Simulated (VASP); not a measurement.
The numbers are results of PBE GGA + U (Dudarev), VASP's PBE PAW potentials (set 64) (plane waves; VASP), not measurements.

VASP input:

### POSCAR
```
Ca(ZnP)2
1
    4.0154300000     0.0000000000     0.0000000000
   -2.0077150000     3.4774640000     0.0000000000
    0.0000000000     0.0000000000     6.8128800000
Ca Zn P
1 2 2
Direct
  0.0000000000   0.0000000000   0.0000000000
  0.3333330000   0.6666670000   0.6332800000
  0.6666670000   0.3333330000   0.3667200000
  0.6666670000   0.3333330000   0.7362500000
  0.3333330000   0.6666670000   0.2637500000
```

### INCAR
```
GGA = PE
LREAL = .FALSE.
LDAUU = 0 8.0 0
LORBIT = 10
LDAU = .TRUE.
LCHARG = .FALSE.
NELM = 100   ! most electronic steps
ALGO = Normal   ! blocked Davidson
LWAVE = .FALSE.
SYSTEM = Ca(ZnP)2
LMAXMIX = 4   ! l cut-off of mixed one-centre charges
LDAUJ = 0 0 0
PREC = Accurate
LDAUPRINT = 1
ISIF = 2
LASPH = .TRUE.   ! aspherical one-centre terms
LDAUL = -1 2 -1
LDAUTYPE = 2
EDIFF = 1E-6   ! SCF stop (eV)
ISMEAR = 0   ! Gaussian
SIGMA = 0.05   ! width (eV)
ENCUT = 400   ! plane-wave cut-off (eV)
```

### KPOINTS
```
Automatic mesh
0
Gamma
6 6 3
0 0 0
```

POTCAR, in this order: Ca_sv Zn P (PBE.64 set). Program: vasp_std.

Output of the run:

OSZICAR:
```
       N       E                     dE             d eps       ncg     rms          rms(c)
DAV:   1     0.279195534764E+03    0.27920E+03   -0.18698E+04   884   0.169E+03
DAV:   2     0.465679327678E+01   -0.27454E+03   -0.27112E+03   902   0.376E+02
DAV:   3    -0.176529320670E+02   -0.22310E+02   -0.22098E+02  1072   0.119E+02
DAV:   4    -0.182932584311E+02   -0.64033E+00   -0.63959E+00  1456   0.161E+01
DAV:   5    -0.183023052777E+02   -0.90468E-02   -0.90429E-02  1230   0.163E+00    0.962E+00
DAV:   6    -0.173079798460E+02    0.99433E+00   -0.35541E+00  1086   0.272E+01    0.736E+00
DAV:   7    -0.172900510521E+02    0.17929E-01   -0.13012E+00   996   0.658E+00    0.304E+00
DAV:   8    -0.172943063072E+02   -0.42553E-02   -0.61443E-02  1118   0.200E+00    0.976E-01
DAV:   9    -0.172950292733E+02   -0.72297E-03   -0.10405E-02  1240   0.170E+00    0.136E-01
DAV:  10    -0.172951266670E+02   -0.97394E-04   -0.19678E-03  1118   0.615E-01    0.814E-02
DAV:  11    -0.172952684034E+02   -0.14174E-03   -0.45373E-04  1080   0.142E-01    0.370E-02
DAV:  12    -0.172952894612E+02   -0.21058E-04   -0.36010E-05  1208   0.436E-02    0.307E-02
DAV:  13    -0.172952994301E+02   -0.99689E-05   -0.18015E-05   980   0.431E-02    0.757E-03
DAV:  14    -0.172953000148E+02   -0.58468E-06   -0.18509E-06   886   0.907E-03
   1 F= -.17295300E+02 E0= -.17295300E+02  d E =-.764899E-14
```

### OUTCAR
```
------------------------ aborting loop because EDIFF is reached ----------------------------------------
  FORCE on cell =-STRESS in cart. coord.  units (eV):
  Direction    XX          YY          ZZ          XY          YZ          ZX
  --------------------------------------------------------------------------------------
  Total       -0.2717885     -0.2717885     -0.5211264      0.0000000      0.0000000      0.0000000
  in kB       -4.5773724     -4.5773714     -8.7766392      0.0000000      0.0000000      0.0000000
  external PRESSURE =      -5.9771277 kB  Pullay stress =       0.0000000 kB
  volume of cell :       95.13
      direct lattice vectors                 reciprocal lattice vectors
     4.015430000  0.000000000  0.000000000     0.249039331  0.143782941  0.000000000
    -2.007715000  3.477464000  0.000000000     0.000000000  0.287565881  0.000000000
     0.000000000  0.000000000  6.812880000     0.000000000  0.000000000  0.146780803
 POSITION                                       TOTAL-FORCE (eV/Angst)
 -----------------------------------------------------------------------------------
      0.00000      0.00000      0.00000         0.000000      0.000000      0.000000
     -0.00000      2.31831      4.31446         0.000000     -0.000000     -0.098235
      2.00772      1.15915      2.49842        -0.000000      0.000000      0.098235
      2.00772      1.15915      5.01598        -0.000000     -0.000000     -0.132264
     -0.00000      2.31831      1.79690        -0.000000      0.000000      0.132264
 -----------------------------------------------------------------------------------
    total drift:                                0.000000      0.000000      0.000000
  FREE ENERGIE OF THE ION-ELECTRON SYSTEM (eV)
  ---------------------------------------------------
  free  energy   TOTEN  =       -17.2953000148 eV

  energy  without entropy=      -17.2953000148  energy(sigma->0) =      -17.29530001

 total charge

# of ion       s       p       d       tot
------------------------------------------
    1        2.034   5.852   0.269   8.155
    2        0.526   0.472   9.911  10.910
    3        0.526   0.472   9.911  10.910
    4        1.012   1.543   0.000   2.555
    5        1.012   1.543   0.000   2.555
--------------------------------------------------
tot          5.111   9.882  20.092  35.085
```
(Selected blocks of OUTCAR.)

The structure comes from a computed database's CaZn2P2 entry (P-3m1); how it stands against other phases isn't given here. The cell was not relaxed at this level. The run is one of a series of settings (LDAU = .TRUE., LDAUJ = 0 0 0, LDAUL = -1 2 -1, LDAUTYPE = 2, LDAUU = 0 8.0 0 against the base run), some of them coarse on purpose.
